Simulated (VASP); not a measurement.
# LiZnBr3 (Pm-3m) in VASP: single point with PBE

Aim: the single point of LiZnBr3 with PBE.

Everything below comes from runs of VASP 6.6.1. Logs are shortened: lines on timing, memory, paths and dates and some standing lists are left out, and cuts for length are marked.

### 1 The structure

Symmetry: Pm-3m, No. 221, cubic system. Conventional cell: a = 5.292 Å, b = 5.292 Å, c = 5.292 Å, α = 90.00°, β = 90.00°, γ = 90.00°. Li (site symmetry m-3m) has 12 Br at 3.74 Å as nearest neighbours. Zn (site symmetry m-3m) is surrounded by 6 Br at 2.65 Å. Around Br (site symmetry 4/mmm) lie 2 Zn at 2.65 Å.

The cell was built by a generator and needn't be a form met in nature.

### 2 Single point, PBE

INCAR

```
PREC     = Accurate       # precision mode
ENCUT    = 520            # plane-wave cutoff, eV
EDIFF    = 1E-7           # SCF threshold, eV
ISMEAR   = 0              # smearing method
SIGMA    = 0.1            # smearing width, eV
LREAL    = F              # projectors in reciprocal space
LASPH    = T              # aspherical terms in the spheres
NELM     = 60             # most SCF steps
ALGO     = Normal         # electronic algorithm
ISIF     = 2              # what is computed and relaxed
LWAVE    = F              # write WAVECAR
LCHARG   = T              # write CHGCAR
GGA      = PE             # functional
LELF     = T              # ELF
LVHAR    = T            
NBANDS   = 26             # bands
```

KPOINTS

```
regular mesh
0
Gamma
  4 4 4
```

POSCAR

```
LiZnBr3
1.0
    5.2920000000      0.0000000000      0.0000000000
    0.0000000000      5.2920000000      0.0000000000
    0.0000000000      0.0000000000      5.2920000000
Li Zn Br
1 1 3
Direct
    0.0000000000      0.0000000000      0.0000000000
    0.5000000000      0.5000000000      0.5000000000
    0.5000000000      0.5000000000      0.0000000000
    0.5000000000      0.0000000000      0.5000000000
    0.0000000000      0.5000000000      0.5000000000
```

Potentials or basis: VASP PAW PBE potentials, release 64 (Li_sv, Zn, Br).

Launch:

```console
$ cat potpaw_PBE.64/Li_sv/POTCAR potpaw_PBE.64/Zn/POTCAR potpaw_PBE.64/Br/POTCAR > POTCAR
$ mpirun -np 1 vasp_std > vasp.out
```

OUTCAR:

```text
PREC = Accurate
   ENCUT = 520
   EDIFF = 1E-7
   ISMEAR = 0
   LREAL = F
   LASPH = T
   NELM = 60
   ISIF = 2
   GGA = PE

 ion  position               nearest neighbor table
   1  0.000  0.000  0.000-
   2  0.500  0.500  0.500-   3 2.65   4 2.65   5 2.65   3 2.65   4 2.65   5 2.65
   3  0.500  0.500  0.000-   2 2.65   2 2.65
   4  0.500  0.000  0.500-   2 2.65   2 2.65
   5  0.000  0.500  0.500-   2 2.65   2 2.65

  LATTYP: Found a simple cubic cell.
 ALAT       =     5.2920000000

  Lattice vectors:

 A1 = (   5.2920000000,   0.0000000000,   0.0000000000)
 A2 = (   0.0000000000,   5.2920000000,   0.0000000000)
 A3 = (   0.0000000000,   0.0000000000,   5.2920000000)

Analysis of symmetry for initial positions (statically):
=====================================================================
 Subroutine PRICEL returns:
 Original cell was already a primitive cell.

 Routine SETGRP: Setting up the symmetry group for a
 simple cubic supercell.

 Subroutine GETGRP returns: Found 48 space group operations
 (whereof 48 operations were pure point group operations)
 out of a pool of 48 trial point group operations.

The static configuration has the point symmetry O_h .

Analysis of symmetry for dynamics (positions and initial velocities):
=====================================================================
 Subroutine PRICEL returns:
 Original cell was already a primitive cell.

 Routine SETGRP: Setting up the symmetry group for a
 simple cubic supercell.

 Subroutine GETGRP returns: Found 48 space group operations
 (whereof 48 operations were pure point group operations)
 out of a pool of 48 trial point group operations.

The dynamic configuration has the point symmetry O_h .

 Subroutine INISYM returns: Found 48 space group operations
 (whereof 48 operations are pure point group operations),
 and found     1 'primitive' translations

----------------------------------------------------------------------------------------

                                     Primitive cell

  volume of cell :     148.2039

  direct lattice vectors                    reciprocal lattice vectors
     5.292000000  0.000000000  0.000000000     0.188964475  0.000000000  0.000000000
     0.000000000  5.292000000  0.000000000     0.000000000  0.188964475  0.000000000
     0.000000000  0.000000000  5.292000000     0.000000000  0.000000000  0.188964475

  length of vectors
     5.292000000  5.292000000  5.292000000     0.188964475  0.188964475  0.188964475

  position of ions in fractional coordinates (direct lattice)
     0.000000000  0.000000000  0.000000000
     0.500000000  0.500000000  0.500000000
     0.500000000  0.500000000  0.000000000
     0.500000000  0.000000000  0.500000000
     0.000000000  0.500000000  0.500000000

  ion indices of the primitive-cell ions
   primitive index   ion index
                 1           1
                 2           2
                 3           3
                 4           4
                 5           5

----------------------------------------------------------------------------------------

 KPOINTS: regular mesh

Automatic generation of k-mesh.
 Grid dimensions read from file:
 generate k-points for:    4    4    4

 Generating k-lattice:

  Cartesian coordinates                     Fractional coordinates (reciprocal lattice)
     0.047241119  0.000000000  0.000000000     0.250000000  0.000000000  0.000000000
     0.000000000  0.047241119  0.000000000     0.000000000  0.250000000  0.000000000
     0.000000000  0.000000000  0.047241119     0.000000000  0.000000000  0.250000000

  Length of vectors
     0.047241119  0.047241119  0.047241119

  Shift w.r.t. Gamma in fractional coordinates (k-lattice)
     0.000000000  0.000000000  0.000000000

 Subroutine IBZKPT returns following result:
 ===========================================

 Found     10 irreducible k-points:

 Following reciprocal coordinates:
            Coordinates               Weight
  0.000000  0.000000  0.000000      1.000000
  0.250000  0.000000  0.000000      6.000000
  0.500000  0.000000  0.000000      3.000000
  0.250000  0.250000  0.000000     12.000000
  0.500000  0.250000  0.000000     12.000000
  0.500000  0.500000  0.000000      3.000000
  0.250000  0.250000  0.250000      8.000000
  0.500000  0.250000  0.250000     12.000000
  0.500000  0.500000  0.250000      6.000000
  0.500000  0.500000  0.500000      1.000000
   k-points           NKPTS =     10   k-points in BZ     NKDIM =     10   number of bands    NBANDS=     26
   number of dos      NEDOS =    301   number of ions     NIONS =      5
   total plane-waves  NPLWV =  64000
   dimension x,y,z NGX =    40 NGY =   40 NGZ =   40
   dimension x,y,z NGXF=    80 NGYF=   80 NGZF=   80
   ions per type =               1   1   3
   NGX,Y,Z   is equivalent  to a cutoff of  12.57, 12.57, 12.57 a.u.
   NGXF,Y,Z  is equivalent  to a cutoff of  25.13, 25.13, 25.13 a.u.
 SYSTEM =  unknown system
   PREC   = accura    normal or accurate (medium, high low for compatibility)
   ISTART =      0    job   : 0-new  1-cont  2-samecut
   ICHARG =      2    charge: 1-file 2-atom 10-const
   ISPIN  =      1    spin polarized calculation?
   LNONCOLLINEAR =      F non collinear calculations
   LSORBIT =      F    spin-orbit coupling
   LASPH  =      T    aspherical Exc in radial PAW
   ENCUT  =  520.0 eV  38.22 Ry    6.18 a.u.   9.84  9.84  9.84*2*pi/ulx,y,z
   NELM   =     60;   NELMIN=  2; NELMDL= -5     # of ELM steps
   EDIFF  = 0.1E-06   stopping-criterion for ELM
   LREAL  =      F    real-space projection
   EDIFFG = 0.1E-05   stopping-criterion for IOM
   NSW    =      0    number of steps for IOM
   IBRION =     -1    ionic relax: 0-MD 1-quasi-New 2-CG
   NFREE  =      0    steps in history (QN), initial steepest desc. (CG)
   ISIF   =      2    stress and relaxation
   ISYM   =      2    0-nonsym 1-usesym 2-fastsym
   POTIM  = 0.5000    time-step for ionic-motion
   TEBEG  =    0.0;   TEEND  =   0.0 temperature during run
   PSTRESS=    0.0 pullay stress
   NELECT =      36.0000    total number of electrons
   NUPDOWN=      -1.0000    fix difference up-down
   EMIN   =  10.00;   EMAX   =-10.00  energy-range for DOS
   EFERMI =   0.00;   METHOD = LEGACY
   ISMEAR =     0;   SIGMA  =   0.10  broadening in eV -4-tet -1-fermi 0-gaus
   EFERMI_NEDOS =   21; number of points for ismear=-14 and -15
   IALGO  =     38    algorithm
   IMIX   =      4    mixing-type and parameters
     AMIX     =   0.40;   BMIX     =  1.00
     AMIX_MAG =   1.60;   BMIX_MAG =  1.00
  volume/ion in A,a.u.               =      29.64       200.03
  Fermi-wavevector in a.u.,A,eV,Ry     =   1.021463  1.930285 14.196128  1.043386
  Thomas-Fermi vector in A             =   2.155089
   LORBIT       =      0    0 simple, 1 ext, 2 COOP (PROOUT), +10 PAW based schemes
   GGA     = PE    functional components
   LHFCALC =     F    Hartree Fock is set to
   AEXX    =    0.0000 exact exchange contribution
   IVDW    =     0    specifies the selected vdW correction
   LEPSILON=     F    determine dielectric tensor
   LRPA    =     F    only Hartree local field effects (RPA)
 non-spin polarized calculation
 Gauss-broadening in eV      SIGMA  =   0.10
  energy-cutoff  :      520.00
  volume of cell :      148.20
 maximum number of plane-waves:      4032
 NGX is ok and might be reduce to    40
   NGX = 19   NGY = 19   NGZ = 19

 number of electron      36.0000015 magnetization

 Free energy of the ion-electron system (eV)
  ---------------------------------------------------
  ext. energy  EPLUGINS =         0.00000000
  ---------------------------------------------------
  free energy    TOTEN  =       -11.99147430 eV

  energy without entropy =      -11.98860487  energy(sigma->0) =      -11.99003958

 E-fermi :  -0.2636     XC(G=0):  -7.6912

 val. band max:       -0.3867024769   @ k =   0.5000   0.5000   0.5000
 cond. band min:      -0.2476960030   @ k =   0.0000   0.0000   0.0000
 fundamental gap:      0.1390064739
 Fermi energy:        -0.2635802047

 k-point     1 :       0.0000    0.0000    0.0000
  band No.  band energies     occupation
      1     -47.7323      2.00000
      2     -14.3127      2.00000
      3     -13.5253      2.00000
      4     -13.5253      2.00000
      5      -6.1789      2.00000
      6      -6.1789      2.00000
[... 18 lines left out ...]
     25       7.2773      0.00000
     26       7.3666      0.00000

 k-point     2 :       0.2500    0.0000    0.0000
  band No.  band energies     occupation
      1     -47.7323      2.00000
      2     -14.2157      2.00000
      3     -13.6117      2.00000
      4     -13.5223      2.00000
      5      -6.3045      2.00000
      6      -6.1922      2.00000
[... 18 lines left out ...]
     25       7.6040      0.00000
     26       8.3566      0.00000

 k-point     3 :       0.5000    0.0000    0.0000
  band No.  band energies     occupation
      1     -47.7323      2.00000
      2     -14.0705      2.00000
      3     -13.7467      2.00000
      4     -13.5193      2.00000
      5      -6.4975      2.00000
      6      -6.2050      2.00000
[... 18 lines left out ...]
     25       7.9747      0.00000
     26       8.7551      0.00000

 k-point     4 :       0.2500    0.2500    0.0000
  band No.  band energies     occupation
      1     -47.7323      2.00000
      2     -14.1234      2.00000
      3     -13.6335      2.00000
      4     -13.5715      2.00000
      5      -6.3495      2.00000
      6      -6.2314      2.00000
[... 18 lines left out ...]
     25       8.1276      0.00000
     26       8.3139      0.00000
[... 90 lines left out ...]
      1     -47.7323      2.00000
      2     -13.9064      2.00000
      3     -13.7366      2.00000
      4     -13.6253      2.00000
      5      -6.5013      2.00000
      6      -6.3464      2.00000
[... 18 lines left out ...]
     25       7.1743      0.00000
     26       7.8908      0.00000

 k-point     9 :       0.5000    0.5000    0.2500
  band No.  band energies     occupation
      1     -47.7323      2.00000
      2     -13.7660      2.00000
      3     -13.7315      2.00000
      4     -13.7315      2.00000
      5      -6.5210      2.00000
      6      -6.4631      2.00000
[... 18 lines left out ...]
     25       6.4910      0.00000
     26       7.2801      0.00000

 k-point    10 :       0.5000    0.5000    0.5000
  band No.  band energies     occupation
      1     -47.7324      2.00000
      2     -13.7264      2.00000
      3     -13.7264      2.00000
      4     -13.7264      2.00000
      5      -6.5207      2.00000
      6      -6.5207      2.00000
[... 18 lines left out ...]
     25       7.0103      0.00000
     26       7.0103      0.00000

------------------------ aborting loop because EDIFF is reached ----------------------------------------

  FORCE on cell =-STRESS in cart. coord.  units (eV):
  Direction    XX          YY          ZZ          XY          YZ          ZX
  --------------------------------------------------------------------------------------
  -------------------------------------------------------------------------------------
  Total       -1.0056930     -1.0056930     -1.0056930     -0.0000000     -0.0000000     -0.0000000
  in kB      -10.8721762    -10.8721762    -10.8721762     -0.0000000     -0.0000000     -0.0000000
  external PRESSURE =     -10.8721762 kB  Pullay stress =       0.0000000 kB

 VOLUME and BASIS-vectors are now :
 -----------------------------------------------------------------------------
  energy-cutoff  :      520.00
  volume of cell :      148.20
      direct lattice vectors                 reciprocal lattice vectors
     5.292000000  0.000000000  0.000000000     0.188964475  0.000000000  0.000000000
     0.000000000  5.292000000  0.000000000     0.000000000  0.188964475  0.000000000
     0.000000000  0.000000000  5.292000000     0.000000000  0.000000000  0.188964475

 POSITION                                       TOTAL-FORCE (eV/Angst)
 -----------------------------------------------------------------------------------
      0.00000      0.00000      0.00000         0.000000      0.000000      0.000000
      2.64600      2.64600      2.64600         0.000000      0.000000      0.000000
      2.64600      2.64600      0.00000         0.000000      0.000000      0.000000
      2.64600      0.00000      2.64600         0.000000      0.000000      0.000000
      0.00000      2.64600      2.64600         0.000000      0.000000      0.000000
 -----------------------------------------------------------------------------------
    total drift:                               -0.000000      0.000000     -0.000000

  FREE ENERGIE OF THE ION-ELECTRON SYSTEM (eV)
  ---------------------------------------------------
  free  energy   TOTEN  =       -11.9914742975 eV

  energy  without entropy=      -11.9886048725  energy(sigma->0) =      -11.99003958
```

It took 34 s on 1 thread of Intel Xeon Platinum 8488C (Sapphire Rapids), shared host; peak memory 0.25 GiB.

What came out:

| Item | Value |
| --- | --- |
| Free energy | -11.9915 eV |
| Band gap on the k mesh | 0.14 eV, indirect (least direct gap 0.71 eV) |

Levels at points of the mesh, in eV from the valence-band top:
```
           k point  band 14  band 15  band 16  band 17  band 18  band 19  band 20  band 21  band 22  band 23
(0.00, 0.00, 0.00)    -0.80    -0.80    -0.57    -0.57    -0.57     0.14     3.14     7.19     7.19     7.66
(0.50, 0.00, 0.00)    -1.17    -1.17    -1.01    -0.64    -0.64     3.22     4.86     4.95     6.71     6.71
(0.50, 0.50, 0.00)    -1.43    -1.12    -1.12    -0.32    -0.01     4.99     5.09     5.90     6.09     6.09
(0.50, 0.50, 0.50)    -0.31    -0.31     0.00     0.00     0.00     3.79     5.25     5.25     5.25     6.77
```

Caveat: the cutoff is under 1.25 times the usual one of these potentials, so pressure, stress and relaxed cells hold a basis-set (Pulay) error. A k mesh can miss the band edges.
